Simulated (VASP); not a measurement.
## LaSbTe with LDA: from relaxation to properties

Wanted: the relaxed cell of LaSbTe and its properties. The steps: relaxing cell and atoms (LDA), second relaxation, density, ELF and potential (LDA), band structure (LDA), total and projected DOS (LDA), volume scan with LDA, fit for LDA, optical spectrum (LDA) and total energy, forces and stress (LDA), changed input. Left out of this account: 1 further run (phonons: its modes failed a check). The start is a computed cell from the Materials Project.

Method: LDA; plane waves and PAW (La, Sb, Te), in VASP 6.6.1.

**1. The structure**

Before any relaxation, the start is as follows. The structure is tetragonal, space group P4/nmm (No. 129). The conventional cell has a = 4.410 Å, b = 4.410 Å, c = 9.740 Å, α = 90.00°, β = 90.00°, γ = 90.00°. Nearest to La lie 5 Te at 3.25 to 3.41 Å and 4 Sb at 3.49 Å. Sb has 4 Sb at 3.12 Å and 4 La at 3.49 Å nearest. Nearest to Te lie 5 La at 3.25 to 3.41 Å. Farther neighbours and most contacts between anions are not listed.

As a file:

```cif
data_structure
_symmetry_space_group_name_H-M 'P4/nmm:1'
_symmetry_Int_Tables_number 129
_cell_length_a 4.4099
_cell_length_b 4.4099
_cell_length_c 9.7400
_cell_angle_alpha 90.000
_cell_angle_beta 90.000
_cell_angle_gamma 90.000
_cell_volume 189.41
loop_
_atom_site_label
_atom_site_type_symbol
_atom_site_symmetry_multiplicity
_atom_site_Wyckoff_symbol
_atom_site_fract_x
_atom_site_fract_y
_atom_site_fract_z
_atom_site_occupancy
La1 La 2 c 0.00000 0.50000 0.72232 1
Sb1 Sb 2 a 0.00000 0.00000 0.00000 1
Te1 Te 2 c 0.00000 0.50000 0.37253 1
```

**2. Relaxing cell and atoms (LDA)**

The start need not lie at this functional's minimum. ISIF = 3 frees volume, shape and positions, and EDIFFG sets the threshold on forces and stress at which the search stops. LDA, the lowest rung, knows the local density alone.

Contents of INCAR:

```
SYSTEM = LaSbTe
PREC = Accurate
ENCUT = 400
EDIFF = 1E-06
NELM = 100
ISMEAR = 0
SIGMA = 0.05
LREAL = .FALSE.
ALGO = Normal
GGA = CA
NBANDS = 28
LASPH = .TRUE.
LORBIT = 11
LWAVE = .FALSE.
LCHARG = .FALSE.
KPAR = 4
IBRION = 2
NSW = 60
ISIF = 3
EDIFFG = -0.01
```

Contents of POSCAR:

```
LaSbTe
1.0
    4.4098685200      0.0000000000      0.0000000000
    0.0000000000      4.4098685200      0.0000000000
    0.0000000000      0.0000000000      9.7399771800
La Sb Te
2 2 2
Direct
    0.0000000000      0.5000000000      0.7223208200
    0.5000000000      0.0000000000      0.2776791800
    0.0000000000      0.0000000000      0.0000000000
    0.5000000000      0.5000000000      0.0000000000
    0.0000000000      0.5000000000      0.3725333800
    0.5000000000      0.0000000000      0.6274666200
```

Contents of KPOINTS:

```
Automatic mesh
0
Gamma
5 5 2
0 0 0
```

The projector-augmented-wave data sets are La, Sb and Te (LDA family, release 64).

On the command line:

```bash
> mpirun -np 4 vasp_std
```

The program printed:

```text
[banner, memory and clock lines left out]
running    4 mpi-ranks, on    1 nodes
 distrk:  each k-point on    1 cores,    4 groups
 distr:  one band on    1 cores,    1 groups

 POSCAR found type information on POSCAR LaSbTe
 POSCAR found :  3 types and       6 ions
 LDA part: xc-table for (Slater(with rela. corr.)+CA(PZ))
 , standard interpolation
 POSCAR, INCAR and KPOINTS ok, starting setup
 FFT: planning ... GRIDC
 FFT: planning ... GRID_SOFT
 FFT: planning ... GRID
 WAVECAR not read
 entering main loop
       N       E                     dE             d eps       ncg     rms          rms(c)
DAV:   1     0.395511247390E+03    0.39551E+03   -0.12980E+04   672   0.143E+03
DAV:   2     0.428163283297E+02   -0.35269E+03   -0.34484E+03   952   0.306E+02
DAV:   3    -0.296084312155E+02   -0.72425E+02   -0.70652E+02  1080   0.154E+02
DAV:   4    -0.357312811679E+02   -0.61228E+01   -0.60715E+01  1268   0.490E+01
DAV:   5    -0.362232406456E+02   -0.49196E+00   -0.49093E+00  1128   0.121E+01    0.644E+00
DAV:   6    -0.360188344638E+02    0.20441E+00   -0.18861E+00  1280   0.878E+00    0.368E+00
DAV:   7    -0.359977579706E+02    0.21076E-01   -0.40337E-01  1064   0.294E+00    0.105E+00
DAV:   8    -0.359809201819E+02    0.16838E-01   -0.10564E-01  1216   0.192E+00    0.623E-01
DAV:   9    -0.359814981546E+02   -0.57797E-03   -0.11373E-02  1120   0.655E-01    0.180E-01
DAV:  10    -0.359813619081E+02    0.13625E-03   -0.24042E-03  1296   0.294E-01    0.916E-02
DAV:  11    -0.359814242168E+02   -0.62309E-04   -0.60959E-04  1104   0.121E-01    0.370E-02
DAV:  12    -0.359813760317E+02    0.48185E-04   -0.24175E-04  1152   0.875E-02    0.129E-02
DAV:  13    -0.359813764274E+02   -0.39568E-06   -0.36614E-05  1136   0.347E-02    0.125E-02
DAV:  14    -0.359813756438E+02    0.78359E-06   -0.32917E-06   864   0.130E-02
   1 F= -.35981376E+02 E0= -.35977136E+02  d E =-.359814E+02
 curvature:   0.00 expect dE= 0.000E+00 dE for cont linesearch  0.000E+00
 trial: gam= 0.00000 g(F)=  0.110E-02 g(S)=  0.484E+00 ort = 0.000E+00 (trialstep = 0.100E+01)
 search vector abs. value=  0.485E+00
 bond charge predicted
       N       E                     dE             d eps       ncg     rms          rms(c)
DAV:   1    -0.381343802819E+02   -0.21530E+01   -0.66211E+01  1036   0.670E+01    0.726E+00
DAV:   2    -0.366250335270E+02    0.15093E+01   -0.43748E+00  1128   0.208E+01    0.354E+00
DAV:   3    -0.360969892006E+02    0.52804E+00   -0.26532E+00  1072   0.133E+01    0.118E+00
DAV:   4    -0.360942381789E+02    0.27510E-02   -0.32303E-01  1280   0.477E+00    0.749E-01
DAV:   5    -0.360939913101E+02    0.24687E-03   -0.38599E-02  1168   0.114E+00    0.520E-01
DAV:   6    -0.360951354897E+02   -0.11442E-02   -0.84063E-03  1328   0.662E-01    0.220E-01
DAV:   7    -0.360953899467E+02   -0.25446E-03   -0.15241E-03  1232   0.216E-01    0.690E-02
DAV:   8    -0.360954263638E+02   -0.36417E-04   -0.32987E-04  1320   0.104E-01    0.210E-02
DAV:   9    -0.360954288510E+02   -0.24872E-05   -0.33385E-05  1272   0.370E-02    0.377E-03
DAV:  10    -0.360954292080E+02   -0.35690E-06   -0.40582E-06   896   0.113E-02
   2 F= -.36095429E+02 E0= -.36093626E+02  d E =-.114054E+00
[... from here on, the cycles between the ionic steps are left out ...]
   3 F= -.36147261E+02 E0= -.36144178E+02  d E =-.165886E+00
   4 F= -.36167975E+02 E0= -.36166004E+02  d E =-.207141E-01
   5 F= -.36169033E+02 E0= -.36167225E+02  d E =-.217722E-01
   6 F= -.36169068E+02 E0= -.36167277E+02  d E =-.218071E-01
   7 F= -.36170715E+02 E0= -.36168988E+02  d E =-.164646E-02
   8 F= -.36170731E+02 E0= -.36169009E+02  d E =-.166294E-02
   9 F= -.36172286E+02 E0= -.36170434E+02  d E =-.155482E-02
  10 F= -.36173770E+02 E0= -.36171592E+02  d E =-.303838E-02
  11 F= -.36173842E+02 E0= -.36171707E+02  d E =-.311071E-02
  12 F= -.36174550E+02 E0= -.36172298E+02  d E =-.708167E-03
  13 F= -.36174607E+02 E0= -.36172305E+02  d E =-.764922E-03
  14 F= -.36174608E+02 E0= -.36172298E+02  d E =-.766084E-03
  15 F= -.36174620E+02 E0= -.36172276E+02  d E =-.115538E-04
  16 F= -.36174653E+02 E0= -.36172326E+02  d E =-.449207E-04
  17 F= -.36174653E+02 E0= -.36172326E+02  d E =-.447394E-04
 curvature:  -0.44 expect dE=-0.140E-04 dE for cont linesearch -0.436E-07
 trial: gam= 0.27582 g(F)=  0.240E-04 g(S)=  0.825E-05 ort =-0.413E-05 (trialstep = 0.120E+01)
 search vector abs. value=  0.429E-04
 bond charge predicted
       N       E                     dE             d eps       ncg     rms          rms(c)
DAV:   1    -0.361746366291E+02    0.16728E-04   -0.63998E-03   880   0.464E-01    0.232E-02
DAV:   2    -0.361746741831E+02   -0.37554E-04   -0.45924E-04  1048   0.164E-01    0.850E-03
DAV:   3    -0.361746753867E+02   -0.12037E-05   -0.24754E-05  1072   0.398E-02    0.605E-03
DAV:   4    -0.361746750967E+02    0.29001E-06   -0.33871E-06   720   0.148E-02
  18 F= -.36174675E+02 E0= -.36172355E+02  d E =-.222402E-04
 trial-energy change:   -0.000022  1 .order   -0.000024   -0.000037   -0.000010
 step:   1.6700(harm=  1.6700)  dis= 0.00168  next Energy=   -36.174679 (dE=-0.260E-04)
 reached required accuracy - stopping structural energy minimisation
```

The job ended after 2 min (4 MPI ranks of AMD EPYC 7R43, shared host; peak memory 0.84 GiB; 7.3 min of CPU time).

The logs omit lines about the potential files and the build; timing stands in the text.

Parts of OUTCAR (step 2):

```text
ion  position               nearest neighbor table
   1  0.000  0.500  0.722-   6 3.25   6 3.25   6 3.25   6 3.25   5 3.41   3 3.49   4 3.49   4 3.49
                             3 3.49
   2  0.500  0.000  0.278-   5 3.25   5 3.25   5 3.25   5 3.25   6 3.41   3 3.49   3 3.49   4 3.49
                             4 3.49
   3  0.000  0.000  0.000-   4 3.12   4 3.12   4 3.12   4 3.12   2 3.49   2 3.49   1 3.49   1 3.49

  LATTYP: Found a simple tetragonal cell.
 ALAT       =     4.4098685200
 C/A-ratio  =     2.2086774551

 Subroutine GETGRP returns: Found 16 space group operations
 (whereof  8 operations were pure point group operations)

The static configuration has the point symmetry D_2d.
 The point group associated with its full space group is D_4h.

 Found     12 irreducible k-points:

   k-points           NKPTS =     12   k-points in BZ     NKDIM =     12   number of bands    NBANDS=     28

   dimension x,y,z NGX =    30 NGY =   30 NGZ =   64
   dimension x,y,z NGXF=    60 NGYF=   60 NGZF=  128

   ENCUT  =  400.0 eV  29.40 Ry    5.42 a.u.   7.19  7.19 15.88*2*pi/ulx,y,z

   NELECT =      44.0000    total number of electrons

 k-points in reciprocal lattice and weights: Automatic mesh
   0.00000000  0.00000000  0.00000000       0.020
   0.20000000  0.00000000  0.00000000       0.080
   0.40000000  0.00000000  0.00000000       0.080
   0.20000000  0.20000000  0.00000000       0.080
   0.40000000  0.20000000  0.00000000       0.160
   0.40000000  0.40000000  0.00000000       0.080
   0.00000000  0.00000000  0.50000000       0.020
   0.20000000  0.00000000  0.50000000       0.080
   0.40000000  0.00000000  0.50000000       0.080
   0.20000000  0.20000000  0.50000000       0.080
   0.40000000  0.20000000  0.50000000       0.160
   0.40000000  0.40000000  0.50000000       0.080

 average (electrostatic) potential at core
       1 -95.7801       2 -95.7801       3 -85.1968       4 -85.1968       5 -86.5133
       6 -86.5133

 E-fermi :   7.8388

 k-point     1 :       0.0000    0.0000    0.0000
  band No.  band energies     occupation
    ...
     17       6.1119      2.00000
     18       6.1119      2.00000
     19       6.9110      2.00000
     20       7.3185      2.00000
     21       7.3185      2.00000
     22       8.1216      0.00000
     23       8.2094      0.00000
     24       9.6103      0.00000
     25       9.8110      0.00000
     26       9.9444      0.00000
    ...

 k-point     2 :       0.2000    0.0000    0.0000
  band No.  band energies     occupation
    ...
     17       5.8853      2.00000
     18       5.9649      2.00000
     19       5.9968      2.00000
     20       6.6457      2.00000
     21       7.3384      2.00000
     22       8.0951      0.00000
     23       8.9860      0.00000
     24       9.4628      0.00000
     25       9.4840      0.00000
     26       9.7412      0.00000
    ...

 k-point     3 :       0.4000    0.0000    0.0000
  band No.  band energies     occupation
    ...
     18       6.0336      2.00000
     19       6.3516      2.00000
     20       7.0447      2.00000
     21       7.1460      2.00000
     22       7.3954      2.00000
     23       7.9112      0.04047
     24       8.5332      0.00000
     25       9.8367      0.00000
     26       9.8738      0.00000
     27      10.1194      0.00000
    ...

  Total        0.0070935      0.0070935      0.0023755      0.0000000      0.0000000      0.0000000
  in kB        0.0645335      0.0645335      0.0216114      0.0000000      0.0000000      0.0000000
  external PRESSURE =       0.0502261 kB  Pullay stress =       0.0000000 kB

  energy-cutoff  :      400.00
  volume of cell :      176.11
      direct lattice vectors                 reciprocal lattice vectors
     4.363304974  0.000000000 -0.000000000     0.229184072 -0.000000000 -0.000000000
     0.000000000  4.363304974  0.000000000    -0.000000000  0.229184072 -0.000000000
     0.000000000  0.000000000  9.250271696     0.000000000 -0.000000000  0.108104933

 POSITION                                       TOTAL-FORCE (eV/Angst)
 -----------------------------------------------------------------------------------
      0.00000      2.18165      6.69436        -0.000000     -0.000000     -0.004308
      2.18165      0.00000      2.55591         0.000000      0.000000      0.004308
      0.00000      0.00000      0.00000         0.000000      0.000000      0.000000
      2.18165      2.18165     -0.00000         0.000000     -0.000000      0.000000
      0.00000      2.18165      3.40322         0.000000      0.000000      0.001624
      2.18165      0.00000      5.84705        -0.000000     -0.000000     -0.001624
 -----------------------------------------------------------------------------------
    total drift:                                0.000000      0.000000     -0.000000

  FREE ENERGIE OF THE ION-ELECTRON SYSTEM (eV)
  ---------------------------------------------------
  free  energy   TOTEN  =       -36.1746750967 eV

  energy  without entropy=      -36.1700349713  energy(sigma->0) =      -36.17235503

 reached required accuracy - stopping structural energy minimisation

 total charge
# of ion       s       p       d       f       tot
--------------------------------------------------
    1        2.028   5.635   0.727   0.176   8.565
    2        2.028   5.635   0.727   0.176   8.565
    3        1.190   1.248   0.033   0.000   2.471
    4        1.190   1.248   0.033   0.000   2.471
    5        1.359   2.117   0.020   0.000   3.495
    6        1.359   2.117   0.020   0.000   3.495
--------------------------------------------------
tot          9.152  18.000   1.560   0.351  29.063

[... 3 further parts left out ...]
```

CONTCAR:

```
LaSbTe
   1.00000000000000
     4.3633049740503731    0.0000000000000000   -0.0000000000000000
     0.0000000000000000    4.3633049740503731    0.0000000000000000
     0.0000000000000000    0.0000000000000000    9.2502716957267239
  La              Sb              Te
     2     2     2
Direct
     0.0000000000000000    0.5000000000000000    0.7236935113831187
     0.5000000000000000    0.0000000000000000    0.2763064886168814
     0.0000000000000000    0.0000000000000000    0.0000000000000000
     0.5000000000000000    0.5000000000000000    0.0000000000000000
     0.0000000000000000    0.5000000000000000    0.3679052909759532
     0.5000000000000000    0.0000000000000000    0.6320947090240466
```

The k-mesh is coarse for a metal. The run keeps the 16 symmetry operations of its start, so it cannot find a distortion of lower symmetry.

Relaxation path:

```csv
step,energy less that of the first step (eV),largest force (eV/Å),pressure (GPa),volume (Å³)
1,0.0000,0.1052,-3.75,189.41
2,-0.1141,0.2231,2.83,169.88
3,-0.1659,0.1979,0.17,176.46
4,-0.1866,0.0988,0.20,175.95
5,-0.1877,0.1235,0.22,175.82
6,-0.1877,0.1294,0.22,175.79
7,-0.1893,0.1066,-0.16,176.79
8,-0.1894,0.1040,-0.19,176.90
9,-0.1909,0.0705,-0.15,176.73
10,-0.1924,0.0242,0.04,176.21
11,-0.1925,0.0109,0.02,176.30
12,-0.1932,0.0161,-0.04,176.29
13,-0.1932,0.0170,-0.05,176.29
14,-0.1932,0.0168,-0.06,176.29
15,-0.1932,0.0096,0.06,175.92
16,-0.1933,0.0132,0.02,176.10
17,-0.1933,0.0157,0.02,176.11
18,-0.1933,0.0043,0.01,176.11
```

```csv
"conventional cell, symmetrised",before,after,change
a (Å),4.410,4.363,-1.1 %
b (Å),4.410,4.363,-1.1 %
c (Å),9.740,9.250,-5.0 %
volume (Å³/atom),31.57,29.35,-7.0 %
```

The atoms that moved most (Å, as changes of fractional coordinates times the final cell):

```csv
atom,dx,dy,dz,length
Te5,0.000,0.000,-0.043,0.043
Te6,0.000,0.000,0.043,0.043
La1,0.000,0.000,0.013,0.013
La2,0.000,0.000,-0.013,0.013
```

The relaxed structure:

```cif
data_structure
_symmetry_space_group_name_H-M 'P 1'
_symmetry_Int_Tables_number 1
_cell_length_a 4.3633
_cell_length_b 4.3633
_cell_length_c 9.2503
_cell_angle_alpha 90.000
_cell_angle_beta 90.000
_cell_angle_gamma 90.000
_cell_volume 176.11
loop_
_atom_site_label
_atom_site_type_symbol
_atom_site_fract_x
_atom_site_fract_y
_atom_site_fract_z
_atom_site_occupancy
La1 La 0.00000 0.50000 0.72369 1
La2 La 0.50000 0.00000 0.27631 1
Sb3 Sb 0.00000 0.00000 0.00000 1
Sb4 Sb 0.50000 0.50000 0.00000 1
Te5 Te 0.00000 0.50000 0.36791 1
Te6 Te 0.50000 0.00000 0.63209 1
```

This step gave:

```yaml
electrons: 44
bands: 28
irreducible_k_points: 12
symmetry_operations: 16
free_energy_toten: -36.17 eV
energy_at_zero_smearing: -36.17 eV
fermi_energy: 7.839 eV
pressure: 0.005023 GPa
metallic: yes
scf_cycles_over_all_ionic_steps: 113
```

It ends with a largest force of 0.004 eV/Å and a pressure of 0.01 GPa.

[end of part 1 of 5]

[Lines on the potential files, build, host, timing and source positions are cut from VASP's logs without a mark.]

[Logs are printed without paths, hosts, clocks, repeated set-up lines and the standing remarks that a program may print on its own settings, such as how far it seeks lower states.]

[Hosts, paths, dates, database ids (printed as entryN), source tags and the programs' standing remarks are cut or masked in the printed files.]

[A measured line is paired with the nearest computed mode of its activity, which favours agreement.]

[In band tables of VASP the shares of atoms and orbitals are scaled to a sum of 1 inside the atoms' spheres.]
